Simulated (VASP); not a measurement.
# Ni5C2 in VASP: further runs

The runs below take Ni5C2 through single point, with optB88-vdW, optB86b-vdW, rev-vdW-DF2.

Everything below comes from runs of VASP 6.6.1. Logs are shortened: lines on timing, memory, paths and dates and some standing lists are left out, and cuts for length are marked.

### 1 Starting point

The cell holds a slab with vacuum, 7 atoms: a = 2.492 Å, b = 2.492 Å, c = 24.336 Å, α = 90.00°, β = 90.00°, γ = 120.00°.

The cell was built by a generator and needn't be a form met in nature.

### 2 Single point, optB88-vdW, collinear spin, ferromagnetic start

The input, INCAR:

```
  AGGAC = 0.0
  ALGO = Normal
  EDIFF = 1E-6
  ENCUT = 520
  GGA = BO
  ISIF = 2
  ISMEAR = -1
  ISPIN = 2
  LASPH = T
  LCHARG = T
  LELF = T
  LMAXMIX = 4
  LORBIT = 11
  LREAL = F
  LUSE_VDW = T
  LVACPOTAV = T
  LVHAR = T
  LWAVE = F
  MAGMOM = 1 1 1 1 1 0 0
  NBANDS = 42
  NELM = 150
  PARAM1 = 0.1833333333
  PARAM2 = 0.22
  PREC = Accurate
  SIGMA = 0.05
```

The input, KPOINTS:

```
k-points
0
Gamma
  12 12 1
```

The input, POSCAR:

```
Ni5C2
1.0
    2.4920000000      0.0000000000      0.0000000000
   -1.2460000000      2.1581353062      0.0000000000
    0.0000000000      0.0000000000     24.3360000000
Ni C
5 2
Direct
    0.0000000000      0.0000000000      0.2670940171
    0.3333333333      0.6666666667      0.3506738988
    0.6666666667      0.3333333333      0.4342537804
    0.0000000000      0.0000000000      0.5178336621
    0.3333333333      0.6666666667      0.6014135437
    0.3333333333      0.6666666667      0.7329059829
    0.6666666667      0.3333333333      0.7329059829
```

Potentials or basis: VASP PAW PBE potentials, release 64 (Ni, C).

Run with:

```
cat potpaw_PBE.64/Ni/POTCAR potpaw_PBE.64/C/POTCAR > POTCAR
mpirun -np 1 vasp_std > vasp.out
```

OUTCAR:

```text
EDIFF = 1E-6
   ENCUT = 520
   GGA = BO
   ISIF = 2
   ISMEAR = -1
   ISPIN = 2
   LASPH = T
   LORBIT = 11
   LREAL = F
   NELM = 150
   PREC = Accurate

 ion  position               nearest neighbor table
   1  0.000  0.000  0.267-   2 2.49   2 2.49   2 2.49
   2  0.333  0.667  0.351-   3 2.49   3 2.49   3 2.49   1 2.49   1 2.49   1 2.49
   3  0.667  0.333  0.434-   2 2.49   2 2.49   2 2.49   4 2.49   4 2.49   4 2.49
   4  0.000  0.000  0.518-   5 2.49   5 2.49   5 2.49   3 2.49   3 2.49   3 2.49
   5  0.333  0.667  0.601-   4 2.49   4 2.49   4 2.49
   6  0.333  0.667  0.733-   7 1.44   7 1.44   7 1.44
   7  0.667  0.333  0.733-   6 1.44   6 1.44   6 1.44

  LATTYP: Found a hexagonal cell.
 ALAT       =     2.4920000000
 C/A-ratio  =     9.7656500803

  Lattice vectors:

 A1 = (   2.4920000000,   0.0000000000,   0.0000000000)
 A2 = (  -1.2460000000,   2.1581353062,   0.0000000000)
 A3 = (   0.0000000000,   0.0000000000,  24.3360000000)

Analysis of symmetry for initial positions (statically):
=====================================================================
 Subroutine PRICEL returns:
 Original cell was already a primitive cell.

 Routine SETGRP: Setting up the symmetry group for a
 hexagonal supercell.

 Subroutine GETGRP returns: Found  6 space group operations
 (whereof  6 operations were pure point group operations)
 out of a pool of 24 trial point group operations.

The static configuration has the point symmetry C_3v.

Analysis of symmetry for dynamics (positions and initial velocities):
=====================================================================
 Subroutine PRICEL returns:
 Original cell was already a primitive cell.

 Routine SETGRP: Setting up the symmetry group for a
 hexagonal supercell.

 Subroutine GETGRP returns: Found  6 space group operations
 (whereof  6 operations were pure point group operations)
 out of a pool of 24 trial point group operations.

The dynamic configuration has the point symmetry C_3v.

Analysis of structural, dynamic, and magnetic symmetry:
=====================================================================
 Subroutine PRICEL returns:
 Original cell was already a primitive cell.

 Routine SETGRP: Setting up the symmetry group for a
 hexagonal supercell.

 Subroutine GETGRP returns: Found  6 space group operations
 (whereof  6 operations were pure point group operations)
 out of a pool of 24 trial point group operations.

The overall configuration has the point symmetry C_3v.

 Subroutine INISYM returns: Found  6 space group operations
 (whereof  6 operations are pure point group operations),
 and found     1 'primitive' translations

----------------------------------------------------------------------------------------

                                     Primitive cell

  volume of cell :     130.8808

  direct lattice vectors                    reciprocal lattice vectors
     2.492000000  0.000000000  0.000000000     0.401284109  0.231681488  0.000000000
    -1.246000000  2.158135306  0.000000000     0.000000000  0.463362977  0.000000000
     0.000000000  0.000000000 24.336000000     0.000000000  0.000000000  0.041091387

  length of vectors
     2.492000000  2.492000000 24.336000000     0.463362977  0.463362977  0.041091387

  position of ions in fractional coordinates (direct lattice)
     0.000000000  0.000000000  0.267094017
     0.333333333  0.666666667  0.350673899
     0.666666667  0.333333333  0.434253780
     0.000000000  0.000000000  0.517833662
     0.333333333  0.666666667  0.601413544
     0.333333333  0.666666667  0.732905983
     0.666666667  0.333333333  0.732905983

  ion indices of the primitive-cell ions
   primitive index   ion index
                 1           1
                 2           2
                 3           3
                 4           4
                 5           5
                 6           6
                 7           7

----------------------------------------------------------------------------------------

 KPOINTS: k-points

Automatic generation of k-mesh.
 Grid dimensions read from file:
 generate k-points for:   12   12    1

 Generating k-lattice:

  Cartesian coordinates                     Fractional coordinates (reciprocal lattice)
     0.033440342  0.019306791  0.000000000     0.083333333  0.000000000  0.000000000
     0.000000000  0.038613581  0.000000000     0.000000000  0.083333333  0.000000000
     0.000000000  0.000000000  0.041091387     0.000000000  0.000000000  1.000000000

  Length of vectors
     0.038613581  0.038613581  0.041091387

  Shift w.r.t. Gamma in fractional coordinates (k-lattice)
     0.000000000  0.000000000  0.000000000

 Subroutine IBZKPT returns following result:
 ===========================================

 Found     19 irreducible k-points:

 Following reciprocal coordinates:
            Coordinates               Weight
  0.000000  0.000000  0.000000      1.000000
  0.083333 -0.000000  0.000000      6.000000
  0.166667  0.000000  0.000000      6.000000
  0.250000 -0.000000  0.000000      6.000000
  0.333333  0.000000  0.000000      6.000000
  0.416667  0.000000  0.000000      6.000000
[... 11 lines left out ...]
  0.333333  0.250000  0.000000     12.000000
  0.333333  0.333333  0.000000      2.000000
   k-points           NKPTS =     19   k-points in BZ     NKDIM =     19   number of bands    NBANDS=     42
   number of dos      NEDOS =    301   number of ions     NIONS =      7
   total plane-waves  NPLWV =  76800
   dimension x,y,z NGX =    20 NGY =   20 NGZ =  192
   dimension x,y,z NGXF=    40 NGYF=   40 NGZF=  384
   ions per type =               5   2
   NGX,Y,Z   is equivalent  to a cutoff of  13.34, 13.34, 13.12 a.u.
   NGXF,Y,Z  is equivalent  to a cutoff of  26.68, 26.68, 26.23 a.u.
 SYSTEM =  unknown system
   PREC   = accura    normal or accurate (medium, high low for compatibility)
   ISTART =      0    job   : 0-new  1-cont  2-samecut
   ICHARG =      2    charge: 1-file 2-atom 10-const
   ISPIN  =      2    spin polarized calculation?
   LNONCOLLINEAR =      F non collinear calculations
   LSORBIT =      F    spin-orbit coupling
   LASPH  =      T    aspherical Exc in radial PAW
   ENCUT  =  520.0 eV  38.22 Ry    6.18 a.u.   4.63  4.63 45.25*2*pi/ulx,y,z
   NELM   =    150;   NELMIN=  2; NELMDL= -5     # of ELM steps
   EDIFF  = 0.1E-05   stopping-criterion for ELM
   LREAL  =      F    real-space projection
   EDIFFG = 0.1E-04   stopping-criterion for IOM
   NSW    =      0    number of steps for IOM
   IBRION =     -1    ionic relax: 0-MD 1-quasi-New 2-CG
   NFREE  =      0    steps in history (QN), initial steepest desc. (CG)
   ISIF   =      2    stress and relaxation
   ISYM   =      2    0-nonsym 1-usesym 2-fastsym
   POTIM  = 0.5000    time-step for ionic-motion
   TEBEG  =    0.0;   TEEND  =   0.0 temperature during run
   PSTRESS=    0.0 pullay stress
   NELECT =      58.0000    total number of electrons
   NUPDOWN=      -1.0000    fix difference up-down
   EMIN   =  10.00;   EMAX   =-10.00  energy-range for DOS
   EFERMI =   0.00;   METHOD = LEGACY
   ISMEAR =    -1;   SIGMA  =   0.05  broadening in eV -4-tet -1-fermi 0-gaus
   EFERMI_NEDOS =   21; number of points for ismear=-14 and -15
   IALGO  =     38    algorithm
   IMIX   =      4    mixing-type and parameters
     AMIX     =   0.40;   BMIX     =  1.00
     AMIX_MAG =   1.60;   BMIX_MAG =  1.00
  volume/ion in A,a.u.               =      18.70       126.18
  Fermi-wavevector in a.u.,A,eV,Ry     =   1.248127  2.358618 21.195450  1.557822
  Thomas-Fermi vector in A             =   2.382228
   LORBIT       =     11    0 simple, 1 ext, 2 COOP (PROOUT), +10 PAW based schemes
   GGA     = BO    functional components
   LHFCALC =     F    Hartree Fock is set to
   AEXX    =    0.0000 exact exchange contribution
   IVDW_NL    =     1    kernel type
   BPARAM     = 6.3000
   IVDW    =     0    specifies the selected vdW correction
   LEPSILON=     F    determine dielectric tensor
   LRPA    =     F    only Hartree local field effects (RPA)
 spin polarized calculation
  energy-cutoff  :      520.00
  volume of cell :      130.88
 maximum number of plane-waves:      3561
 NGX is ok and might be reduce to    20
   NGX =  9   NGY =  9   NGZ = 91

 number of electron      58.0000008 magnetization       3.2603516

 Free energy of the ion-electron system (eV)
  ---------------------------------------------------
  ext. energy  EPLUGINS =         0.00000000
  ---------------------------------------------------
  free energy    TOTEN  =       -27.95169517 eV

  energy without entropy =      -27.87253298  energy(sigma->0) =      -27.91211407

 E-fermi :   2.2426     XC(G=0):  -8.0039

 val. band max:        2.2306713382   @ k =   0.2500  -0.0000   0.0000
 cond. band min:       2.2437164475   @ k =   0.4167   0.1667   0.0000
 fundamental gap:      0.0130451093
 Fermi energy:         2.2426053011

 spin component 1

 k-point     1 :       0.0000    0.0000    0.0000
  band No.  band energies     occupation
      1     -16.9913      1.00000
      2      -6.3063      1.00000
      3      -5.5353      1.00000
      4      -5.1823      1.00000
      5      -3.9916      1.00000
      6      -2.8509      1.00000
[... 33 lines left out ...]
     40       9.6183      0.00000
     41      10.3438      0.00000

 k-point     2 :       0.0833   -0.0000    0.0000
  band No.  band energies     occupation
      1     -16.8311      1.00000
      2      -6.0691      1.00000
      3      -5.3229      1.00000
      4      -4.9727      1.00000
      5      -3.7783      1.00000
      6      -2.6562      1.00000
[... 737 lines left out ...]
     40      11.0139      0.00000
     41      11.8059      0.00000

 k-point    19 :       0.3333    0.3333    0.0000
  band No.  band energies     occupation
      1     -10.2842      1.00000
      2     -10.2803      1.00000
      3      -8.0911      1.00000
      4      -1.3415      1.00000
      5      -1.2607      1.00000
      6      -1.2595      1.00000
[... 33 lines left out ...]
     40      10.3492      0.00000
     41      11.4642      0.00000
 Fermi energy:         2.2426053011

 spin component 2

 k-point     1 :       0.0000    0.0000    0.0000
  band No.  band energies     occupation
      1     -16.9883      1.00000
      2      -6.3161      1.00000
      3      -5.5363      1.00000
      4      -5.1827      1.00000
      5      -3.9623      1.00000
      6      -2.6778      1.00000
[... 33 lines left out ...]
     40       9.9408      0.00000
     41      10.3452      0.00000

 k-point     2 :       0.0833   -0.0000    0.0000
  band No.  band energies     occupation
      1     -16.8281      1.00000
      2      -6.0784      1.00000
      3      -5.3229      1.00000
      4      -4.9732      1.00000
      5      -3.7471      1.00000
      6      -2.4765      1.00000
[... 737 lines left out ...]
     40      11.2059      0.00000
     41      11.9597      0.00000

 k-point    19 :       0.3333    0.3333    0.0000
  band No.  band energies     occupation
      1     -10.2824      1.00000
      2     -10.2758      1.00000
      3      -8.0899      1.00000
      4      -0.7794      1.00000
      5      -0.7790      1.00000
      6      -0.7489      1.00000
[... 33 lines left out ...]
     40      10.6197      0.00000
     41      11.6374      0.00000
 [bands above 41 left out]

------------------------ aborting loop because EDIFF is reached ----------------------------------------

  FORCE on cell =-STRESS in cart. coord.  units (eV):
  Direction    XX          YY          ZZ          XY          YZ          ZX
  --------------------------------------------------------------------------------------
  -------------------------------------------------------------------------------------
  Total       -3.6054025     -3.6054025     -1.1676423      0.0000000     -0.0000000      0.0000000
  in kB      -44.1355383    -44.1355383    -14.2936942      0.0000000     -0.0000000      0.0000000
  external PRESSURE =     -34.1882569 kB  Pullay stress =       0.0000000 kB

 VOLUME and BASIS-vectors are now :
 -----------------------------------------------------------------------------
  energy-cutoff  :      520.00
  volume of cell :      130.88
      direct lattice vectors                 reciprocal lattice vectors
     2.492000000  0.000000000  0.000000000     0.401284109  0.231681488  0.000000000
    -1.246000000  2.158135306  0.000000000     0.000000000  0.463362977  0.000000000
     0.000000000  0.000000000 24.336000000     0.000000000  0.000000000  0.041091387

 POSITION                                       TOTAL-FORCE (eV/Angst)
 -----------------------------------------------------------------------------------
      0.00000      0.00000      6.50000        -0.000000     -0.000000      0.195130
     -0.00000      1.43876      8.53400         0.000000     -0.000000     -0.103354
      1.24600      0.71938     10.56800        -0.000000      0.000000      0.007086
      0.00000      0.00000     12.60200        -0.000000     -0.000000      0.096100
     -0.00000      1.43876     14.63600         0.000000     -0.000000     -0.187233
     -0.00000      1.43876     17.83600         0.000000     -0.000000     -0.030698
      1.24600      0.71938     17.83600         0.000000     -0.000000      0.022969
 -----------------------------------------------------------------------------------
    total drift:                                0.000005     -0.000002      0.018668

  FREE ENERGIE OF THE ION-ELECTRON SYSTEM (eV)
  ---------------------------------------------------
  free  energy   TOTEN  =       -27.9516951679 eV

  energy  without entropy=      -27.8725329802  energy(sigma->0) =      -27.91211407

Total vdW correction in eV:     10.6877540

 total charge

# of ion       s       p       d       tot
------------------------------------------
    1        0.488   0.368   8.334   9.190
    2        0.492   0.481   8.347   9.320
    3        0.499   0.484   8.344   9.327
    4        0.492   0.481   8.347   9.320
    5        0.489   0.371   8.342   9.202
    6        0.851   1.761   0.000   2.613
    7        0.852   1.759   0.000   2.611
--------------------------------------------------
tot          4.164   5.705  41.712  51.582

 magnetization (x)

# of ion       s       p       d       tot
------------------------------------------
    1       -0.004  -0.020   0.681   0.658
    2       -0.007  -0.023   0.704   0.674
    3       -0.005  -0.022   0.678   0.651
    4       -0.007  -0.022   0.704   0.674
    5       -0.003  -0.020   0.671   0.648
    6       -0.000  -0.002   0.000  -0.002
    7        0.000   0.005   0.000   0.005
--------------------------------------------------
tot         -0.026  -0.104   3.438   3.308
```

It took 16 min on 1 thread of Intel Xeon 6975P-C (Granite Rapids), shared host; peak memory 0.8 GiB.

Results:

```
Free energy                                           : -27.9517 eV
Largest force                                         : 0.195 eV/Å
Band gap on the k mesh                                : none (metal or under the smearing width)
Net moment                                            : 3.26 μB per cell
Site moments                                          : Ni +0.66, +0.67, +0.65; C -0.00, +0.01 μB
Valence electrons inside the program's atomic spheres : Ni 9.19, 9.32, 9.33, 9.20; C 2.61
```

Forces in eV/Å, atoms in the order of the input:
```
Ni   0.000  0.000  0.195
Ni   0.000  0.000 -0.103
Ni   0.000  0.000  0.007
Ni   0.000  0.000  0.096
Ni   0.000  0.000 -0.187
C    0.000  0.000 -0.031
C    0.000  0.000  0.023
```

Caveat: the PAW data sets were made with another functional, which shifts forces and pressure a little.

[end of part 1 of 2]
